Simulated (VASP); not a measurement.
# A VASP study of CoPdO2 (PBEsol + U): structure first, properties next, part 2 of 13

Wanted: the relaxed cell of CoPdO2 and its properties. The start is a computed cell from the Materials Project.

VASP 6.6.1, plane waves and PAW; the level of theory is named at each step.

So far. Step 2 (Magnetic order: ferromagnetic): The moments fall under 0.1 μB, and the mesh shows no gap.

## (3) Magnetic order: antiferromagnetic, q = (0, 0, 1/2)

This step: PBEsol, DFT+U (Co d 3 eV), spin-polarised from an antiferromagnetic start; plane waves and PAW (Co, Pd, O) (VASP 6.6.1).

System of this step: CoPdO2. The structure is trigonal, space group R-3m (No. 166). The conventional cell has a = 2.863 Å, b = 2.863 Å, c = 17.873 Å, α = 90.00°, β = 90.00°, γ = 120.00°. Co has 6 O at 1.92 Å nearest. Nearest to Pd lie 2 O at 2.01 Å. Nearest to O lie 3 Co at 1.92 Å and 1 Pd at 2.01 Å. Farther neighbours and most contacts between anions are not listed.

Next, a pattern with opposite moments, which needs a doubled cell; q is given in the reciprocal vectors of the primitive cell.

INCAR reads:

```
SYSTEM = CoPdO2
PREC = Accurate
ENCUT = 520
EDIFF = 1E-06
NELM = 100
ISMEAR = 0
SIGMA = 0.05
LREAL = .FALSE.
ALGO = Normal
GGA = PS
NBANDS = 43
ISPIN = 2
MAGMOM = 2 -2 0 0 0 0 0 0
LDAU = .TRUE.
LDAUTYPE = 2
LDAUL = 2 -1 -1
LDAUU = 3 0 0
LDAUJ = 0 0 0
LDAUPRINT = 1
LASPH = .TRUE.
LMAXMIX = 4
LORBIT = 11
LWAVE = .FALSE.
LCHARG = .FALSE.
KPAR = 8
ISIF = 2
```

POSCAR reads:

```
CoPdO2
1.0
    1.4316899074      2.4797596602      0.0000000000
   -1.4316899074      2.4797596602      0.0000000000
    0.0000000000     -3.3063462136     11.9155431526
Co Pd O
2 2 4
Direct
    0.5000000000      0.5000000000      0.2500000000
    0.5000000000      0.5000000000      0.7500000000
    0.0000000000      0.0000000000      0.0000000000
    0.0000000000      0.0000000000      0.5000000000
    0.8875240000      0.8875240000      0.3312860000
    0.8875240000      0.8875240000      0.8312860000
    0.1124760000      0.1124760000      0.1687140000
    0.1124760000      0.1124760000      0.6687140000
```

KPOINTS reads:

```
Automatic mesh
0
Gamma
9 9 9
0 0 0
```

PAW data sets: Co, Pd and O (PBE family, release 64).

Started as:

```
mpirun -np 8 vasp_std
```

Output:

```text
[banner, memory and clock lines left out]
running    8 mpi-ranks, on    1 nodes
 distrk:  each k-point on    1 cores,    8 groups
 distr:  one band on    1 cores,    1 groups

 POSCAR found type information on POSCAR CoPdO
 POSCAR found :  3 types and       8 ions
 [... a notice as in an earlier step ...]

 [... a notice as in an earlier step ...]

 LDA part: xc-table for (Slater+PW92), standard interpolation
 POSCAR, INCAR and KPOINTS ok, starting setup
 FFT: planning ... GRIDC
 FFT: planning ... GRID_SOFT
 FFT: planning ... GRID
 WAVECAR not read
 entering main loop
       N       E                     dE             d eps       ncg     rms          rms(c)
DAV:   1     0.635746253714E+03    0.63575E+03   -0.29262E+04 14620   0.163E+03
DAV:   2     0.166148492260E+02   -0.61913E+03   -0.56169E+03 15802   0.416E+02
DAV:   3    -0.571051740192E+02   -0.73720E+02   -0.69653E+02 15809   0.158E+02
DAV:   4    -0.595643545117E+02   -0.24592E+01   -0.24315E+01 17028   0.307E+01
DAV:   5    -0.596250289792E+02   -0.60674E-01   -0.60620E-01 17573   0.482E+00    0.451E+01
DAV:   6    -0.889970224668E+02   -0.29372E+02   -0.21943E+02 19018   0.194E+02    0.101E+02
DAV:   7    -0.598078843529E+02    0.29189E+02   -0.40689E+01 19643   0.753E+01    0.463E+01
DAV:   8    -0.534703441196E+02    0.63375E+01   -0.35467E+01 20287   0.109E+02    0.300E+01
DAV:   9    -0.520309541289E+02    0.14394E+01   -0.40112E+01 21936   0.454E+01    0.278E+01
DAV:  10    -0.510528846897E+02    0.97807E+00   -0.13717E+00 21269   0.138E+01    0.203E+01
DAV:  11    -0.498034309693E+02    0.12495E+01   -0.72301E+00 21498   0.264E+01    0.660E+00
DAV:  12    -0.498007173153E+02    0.27137E-02   -0.38309E-01 15586   0.385E+00    0.690E+00
DAV:  13    -0.499309662635E+02   -0.13025E+00   -0.16678E-01 18877   0.531E+00    0.879E+00
DAV:  14    -0.498502036050E+02    0.80763E-01   -0.56721E-02 21912   0.165E+00    0.881E+00
DAV:  15    -0.500024537063E+02   -0.15225E+00   -0.32689E-01 21588   0.298E+00    0.815E+00
DAV:  16    -0.499805877413E+02    0.21866E-01   -0.12403E-02 19730   0.984E-01    0.832E+00
DAV:  17    -0.498245387814E+02    0.15605E+00   -0.93875E-01 19636   0.643E+00    0.610E+00
DAV:  18    -0.500776844373E+02   -0.25315E+00   -0.36878E-01 22646   0.549E+00    0.427E+00
DAV:  19    -0.502259365647E+02   -0.14825E+00   -0.20027E-01 23601   0.595E+00    0.187E+00
DAV:  20    -0.502248783613E+02    0.10582E-02   -0.38510E-02 21207   0.263E+00    0.133E+00
DAV:  21    -0.502127624967E+02    0.12116E-01   -0.17823E-02 22568   0.204E+00    0.727E-01
DAV:  22    -0.502118026694E+02    0.95983E-03   -0.16469E-02 20559   0.127E+00    0.852E-01
DAV:  23    -0.502119675172E+02   -0.16485E-03   -0.12817E-03 20372   0.248E-01    0.758E-01
DAV:  24    -0.502122249937E+02   -0.25748E-03   -0.51365E-03 21223   0.779E-01    0.616E-01
DAV:  25    -0.502120161265E+02    0.20887E-03   -0.84715E-04 21198   0.454E-01    0.420E-01
DAV:  26    -0.502120408656E+02   -0.24739E-04   -0.56229E-04 21723   0.150E-01    0.229E-01
DAV:  27    -0.502121143275E+02   -0.73462E-04   -0.24200E-04 20833   0.187E-01    0.825E-02
DAV:  28    -0.502121097275E+02    0.46000E-05   -0.62659E-05 21083   0.784E-02    0.661E-02
DAV:  29    -0.502121085840E+02    0.11435E-05   -0.49812E-05 23087   0.796E-02    0.299E-02
DAV:  30    -0.502121091991E+02   -0.61509E-06   -0.34436E-05 20266   0.311E-02    0.249E-02
DAV:  31    -0.502121091892E+02    0.99108E-08   -0.16540E-06  9118   0.166E-02
   1 F= -.50212109E+02 E0= -.50206891E+02  d E =-.104368E-01  mag=     0.0000
```

It took 2.3 min on 8 MPI ranks of AMD EPYC 9R45, shared host; peak memory 4.6 GiB; 17 min of CPU time.

Parts of OUTCAR (step 3):

```text
  LATTYP: Found a trigonal (rhomboedric) cell.
 ALAT       =    12.0296778819
 COS(alpha) =     0.9716717383

The static configuration has the point symmetry D_3d.

 Found     85 irreducible k-points:

   k-points           NKPTS =     85   k-points in BZ     NKDIM =     85   number of bands    NBANDS=     43

   dimension x,y,z NGX =    24 NGY =   24 NGZ =   96
   dimension x,y,z NGXF=    48 NGYF=   48 NGZF=  192

   ENCUT  =  520.0 eV  38.22 Ry    6.18 a.u.   5.32  5.32 22.99*2*pi/ulx,y,z

   NELECT =      62.0000    total number of electrons

atom =   1  type =  1  l = 2

 onsite density matrix

spin component  1

  0.8786  0.0000 -0.0000  0.1040  0.0000
  0.0000  0.8330 -0.0000 -0.0000  0.1040
 -0.0000 -0.0000  0.9716 -0.0000 -0.0000
  0.1040 -0.0000 -0.0000  0.8330  0.0000
  0.0000  0.1040 -0.0000  0.0000  0.8786

spin component  2

  0.6753  0.0000  0.0000  0.3106  0.0000
  0.0000  0.6171 -0.0000  0.0000  0.3106
  0.0000 -0.0000  0.3465  0.0000 -0.0000
  0.3106  0.0000  0.0000  0.6171 -0.0000
  0.0000  0.3106 -0.0000 -0.0000  0.6753

 occupancies and eigenvectors

  o =  0.3342  v =  0.0000  0.0000  0.0000  0.0000  0.0000  0.0000  0.7394 -0.0000  0.0000 -0.6733      0.0000  0.0000  0.0000  0.0000  0.0000  0.0000  0.0000  0.0000  0.0000  0.0000
  o =  0.3342  v =  0.0000  0.0000  0.0000  0.0000  0.0000 -0.6733  0.0000  0.0000  0.7394  0.0000      0.0000  0.0000  0.0000  0.0000  0.0000  0.0000  0.0000  0.0000  0.0000  0.0000
  o =  0.3465  v =  0.0000  0.0000  0.0000  0.0000  0.0000  0.0000 -0.0000 -1.0000  0.0000  0.0000      0.0000  0.0000  0.0000  0.0000  0.0000  0.0000  0.0000  0.0000  0.0000  0.0000
  o =  0.7493  v =  0.0000 -0.7791  0.0000  0.0000  0.6269  0.0000  0.0000  0.0000  0.0000  0.0000      0.0000  0.0000  0.0000  0.0000  0.0000  0.0000  0.0000  0.0000  0.0000  0.0000
  o =  0.7493  v = -0.6269  0.0000 -0.0000  0.7791  0.0000  0.0000  0.0000  0.0000  0.0000  0.0000      0.0000  0.0000  0.0000  0.0000  0.0000  0.0000  0.0000  0.0000  0.0000  0.0000
  o =  0.9582  v =  0.0000  0.0000  0.0000  0.0000  0.0000  0.0000 -0.6733  0.0000  0.0000 -0.7394      0.0000  0.0000  0.0000  0.0000  0.0000  0.0000  0.0000  0.0000  0.0000  0.0000
  o =  0.9582  v =  0.0000  0.0000  0.0000  0.0000  0.0000 -0.7394  0.0000 -0.0000 -0.6733 -0.0000      0.0000  0.0000  0.0000  0.0000  0.0000  0.0000  0.0000  0.0000  0.0000  0.0000
  o =  0.9623  v =  0.0000 -0.6269 -0.0000  0.0000 -0.7791  0.0000  0.0000  0.0000  0.0000  0.0000      0.0000  0.0000  0.0000  0.0000  0.0000  0.0000  0.0000  0.0000  0.0000  0.0000
  o =  0.9623  v = -0.7791  0.0000  0.0000 -0.6269 -0.0000  0.0000  0.0000  0.0000  0.0000  0.0000      0.0000  0.0000  0.0000  0.0000  0.0000  0.0000  0.0000  0.0000  0.0000  0.0000
  o =  0.9716  v =  0.0000 -0.0000  1.0000  0.0000 -0.0000  0.0000  0.0000  0.0000  0.0000  0.0000      0.0000  0.0000  0.0000  0.0000  0.0000  0.0000  0.0000  0.0000  0.0000  0.0000

atom =   2  type =  1  l = 2

 onsite density matrix

spin component  1

  0.6753  0.0000 -0.0000  0.3106 -0.0000
  0.0000  0.6171 -0.0000  0.0000  0.3106
 -0.0000 -0.0000  0.3465  0.0000 -0.0000
  0.3106  0.0000  0.0000  0.6171  0.0000
 -0.0000  0.3106 -0.0000  0.0000  0.6753

spin component  2

  0.8786 -0.0000 -0.0000  0.1040  0.0000
 -0.0000  0.8330 -0.0000 -0.0000  0.1040
 -0.0000 -0.0000  0.9716 -0.0000 -0.0000
  0.1040 -0.0000 -0.0000  0.8330 -0.0000
  0.0000  0.1040 -0.0000 -0.0000  0.8786

 occupancies and eigenvectors

  o =  0.3342  v =  0.0000  0.7394 -0.0000 -0.0000 -0.6733  0.0000  0.0000  0.0000  0.0000  0.0000      0.0000  0.0000  0.0000  0.0000  0.0000  0.0000  0.0000  0.0000  0.0000  0.0000
  o =  0.3342  v = -0.6733  0.0000 -0.0000  0.7394 -0.0000  0.0000  0.0000  0.0000  0.0000  0.0000      0.0000  0.0000  0.0000  0.0000  0.0000  0.0000  0.0000  0.0000  0.0000  0.0000
  o =  0.3465  v =  0.0000  0.0000  1.0000 -0.0000 -0.0000  0.0000  0.0000  0.0000  0.0000  0.0000      0.0000  0.0000  0.0000  0.0000  0.0000  0.0000  0.0000  0.0000  0.0000  0.0000
  o =  0.7493  v =  0.0000  0.0000  0.0000  0.0000  0.0000  0.0000  0.7791 -0.0000  0.0000 -0.6269      0.0000  0.0000  0.0000  0.0000  0.0000  0.0000  0.0000  0.0000  0.0000  0.0000
  o =  0.7493  v =  0.0000  0.0000  0.0000  0.0000  0.0000  0.6269  0.0000  0.0000 -0.7791 -0.0000      0.0000  0.0000  0.0000  0.0000  0.0000  0.0000  0.0000  0.0000  0.0000  0.0000
  o =  0.9582  v =  0.0000  0.6733 -0.0000  0.0000  0.7394  0.0000  0.0000  0.0000  0.0000  0.0000      0.0000  0.0000  0.0000  0.0000  0.0000  0.0000  0.0000  0.0000  0.0000  0.0000
  o =  0.9582  v = -0.7394  0.0000  0.0000 -0.6733  0.0000  0.0000  0.0000  0.0000  0.0000  0.0000      0.0000  0.0000  0.0000  0.0000  0.0000  0.0000  0.0000  0.0000  0.0000  0.0000
  o =  0.9623  v =  0.0000  0.0000  0.0000  0.0000  0.0000  0.0000 -0.6269 -0.0000  0.0000 -0.7791      0.0000  0.0000  0.0000  0.0000  0.0000  0.0000  0.0000  0.0000  0.0000  0.0000
  o =  0.9623  v =  0.0000  0.0000  0.0000  0.0000  0.0000 -0.7791  0.0000  0.0000 -0.6269 -0.0000      0.0000  0.0000  0.0000  0.0000  0.0000  0.0000  0.0000  0.0000  0.0000  0.0000
  o =  0.9716  v =  0.0000  0.0000  0.0000  0.0000  0.0000  0.0000  0.0000 -1.0000  0.0000  0.0000      0.0000  0.0000  0.0000  0.0000  0.0000  0.0000  0.0000  0.0000  0.0000  0.0000

 E-fermi :   7.3300

 spin component 1
 k-point     1 :       0.0000    0.0000    0.0000
  band No.  band energies     occupation
    ...
     27       5.0435      1.00000
     28       5.8159      1.00000
     29       5.8159      1.00000
     30       6.6540      1.00000
     31       6.6540      1.00000
     32       7.6295      0.00000
     33       8.4047      0.00000
     34       8.4047      0.00000
     35      10.1375      0.00000
     36      10.1375      0.00000
    ...

 k-point     2 :       0.1111    0.0000   -0.0000
  band No.  band energies     occupation
    ...
     27       5.2724      1.00000
     28       5.6271      1.00000
     29       5.9289      1.00000
     30       6.5048      1.00000
     31       6.5893      1.00000
     32       7.6667      0.00000
     33       8.0592      0.00000
     34       8.3346      0.00000
     35       9.8080      0.00000
     36      10.0755      0.00000
    ...

 k-point     3 :       0.2222   -0.0000   -0.0000
  band No.  band energies     occupation
    ...
     27       5.6669      1.00000
     28       5.6786      1.00000
     29       6.1835      1.00000
     30       6.1879      1.00000
     31       6.3624      1.00000
     32       7.3836      0.06485
     33       7.6893      0.00000
     34       8.2232      0.00000
     35       9.3181      0.00000
     36       9.9657      0.00000
    ...

 k-point     4 :       0.3333   -0.0000   -0.0000
  band No.  band energies     occupation
    ...
     28       6.2635      1.00000
     29       6.4004      1.00000
     30       6.4066      1.00000
     31       6.5005      1.00000
     32       6.9937      1.00000
     33       7.6495      0.00000
     34       8.1960      0.00000
     35       9.1800      0.00000
     36       9.9203      0.00000
     37      10.8451      0.00000
    ...

  Total       -0.1662301     -0.1662301     -3.4907583      0.0000000     -0.0000000      0.0000000
  in kB       -3.1478771     -3.1478771    -66.1040343      0.0000000     -0.0000000      0.0000000
  external PRESSURE =     -24.1332629 kB  Pullay stress =       0.0000000 kB

  energy-cutoff  :      520.00
  volume of cell :       84.61
      direct lattice vectors                 reciprocal lattice vectors
     1.431689907  2.479759660  0.000000000     0.349237637  0.201632444  0.055949331
    -1.431689907  2.479759660  0.000000000    -0.349237637  0.201632444  0.055949331
     0.000000000 -3.306346214 11.915543153     0.000000000  0.000000000  0.083923996

 POSITION                                       TOTAL-FORCE (eV/Angst)
 -----------------------------------------------------------------------------------
      0.00000      1.65317      2.97889        -0.000000      0.000000     -0.000000
      0.00000      0.00000      8.93666         0.000000      0.000000     -0.000000
      0.00000      0.00000      0.00000        -0.000000      0.000000     -0.000000
      0.00000     -1.65317      5.95777        -0.000000      0.000000     -0.000000
      0.00000      3.30635      3.94745        -0.000000      0.000000      0.294724
      0.00000      1.65317      9.90522        -0.000000      0.000000      0.294724
      0.00000      0.00000      2.01032        -0.000000     -0.000000     -0.294724
      0.00000     -1.65317      7.96809        -0.000000     -0.000000     -0.294724
 -----------------------------------------------------------------------------------
    total drift:                               -0.000000      0.000000     -0.000000

  FREE ENERGIE OF THE ION-ELECTRON SYSTEM (eV)
  ---------------------------------------------------
  free  energy   TOTEN  =       -50.2121091892 eV

  energy  without entropy=      -50.2016724070  energy(sigma->0) =      -50.20689080

 total charge
# of ion       s       p       d       tot
------------------------------------------
    1        0.426   0.649   7.290   8.365
    2        0.426   0.649   7.290   8.365
    3        0.449   0.451   8.445   9.344
    4        0.449   0.451   8.445   9.344
    5        1.565   3.409   0.000   4.974
    6        1.565   3.409   0.000   4.974
    7        1.565   3.409   0.000   4.974
    8        1.565   3.409   0.000   4.974
--------------------------------------------------
tot          8.011  15.837  31.469  55.317

 magnetization (x)
# of ion       s       p       d       tot
------------------------------------------
    1        0.010   0.013   1.464   1.487
    2       -0.010  -0.013  -1.464  -1.487
    3        0.000   0.000   0.000   0.000
    4        0.000   0.000   0.000   0.000
    5        0.011  -0.084   0.000  -0.073
    6       -0.011   0.084   0.000   0.073
    7        0.011  -0.084   0.000  -0.073
    8       -0.011   0.084   0.000   0.073
--------------------------------------------------
tot          0.000   0.000   0.000   0.000

[... 1 part as in an earlier step ...]

[... 6 further parts left out ...]
```

At this level the cell is under a tension of 2.4 GPa, so at these settings it is away from equilibrium.

This step gave:

| Property | Result |
| --- | --- |
| SCF cycles | 31 |
| electrons | 62 |
| bands | 43 |
| free energy (TOTEN) | -50.2121 eV |
| energy at zero smearing | -50.2069 eV |
| Fermi energy | 7.33 eV |
| pressure | -2.413 GPa |

Spin moment in the PAW sphere by atom:

| atom | spin moment in the PAW sphere (μB) |
| --- | --- |
| Co1 | 1.49 |
| Co2 | -1.49 |
| Pd3 | 0.00 |
| Pd4 | 0.00 |
| O5 | -0.07 |
| O6 | 0.07 |
| O7 | -0.07 |
| O8 | 0.07 |

Force by atom:

| atom | x (eV/Å) | y (eV/Å) | z (eV/Å) | size |
| --- | --- | --- | --- | --- |
| Co1 | 0.000 | 0.000 | 0.000 | 0.000 |
| Co2 | 0.000 | 0.000 | 0.000 | 0.000 |
| Pd3 | 0.000 | 0.000 | 0.000 | 0.000 |
| Pd4 | 0.000 | 0.000 | 0.000 | 0.000 |
| O5 | 0.000 | 0.000 | 0.295 | 0.295 |
| O6 | 0.000 | 0.000 | 0.295 | 0.295 |
| O7 | 0.000 | 0.000 | -0.295 | 0.295 |
| O8 | 0.000 | 0.000 | -0.295 | 0.295 |

The energy lies +165.9 meV an atom from the first pattern. The run ends antiferromagnetic with a largest moment of 1.49 μB, and the mesh shows no gap.

(Part 2 of 13 ends here.)

[Lines on the potential files, build, host, timing and source positions are cut from VASP's logs without a mark.]

[Logs are printed without paths, hosts, clocks, repeated set-up lines and the standing remarks that a program may print on its own settings, such as how far it seeks lower states.]

[Hosts, paths, dates, database ids (printed as entryN), source tags and the programs' standing remarks are cut or masked in the printed files.]

[A measured line is paired with the nearest computed mode of its activity, which favours agreement.]

[In band tables of VASP the shares of atoms and orbitals are scaled to a sum of 1 inside the atoms' spheres.]
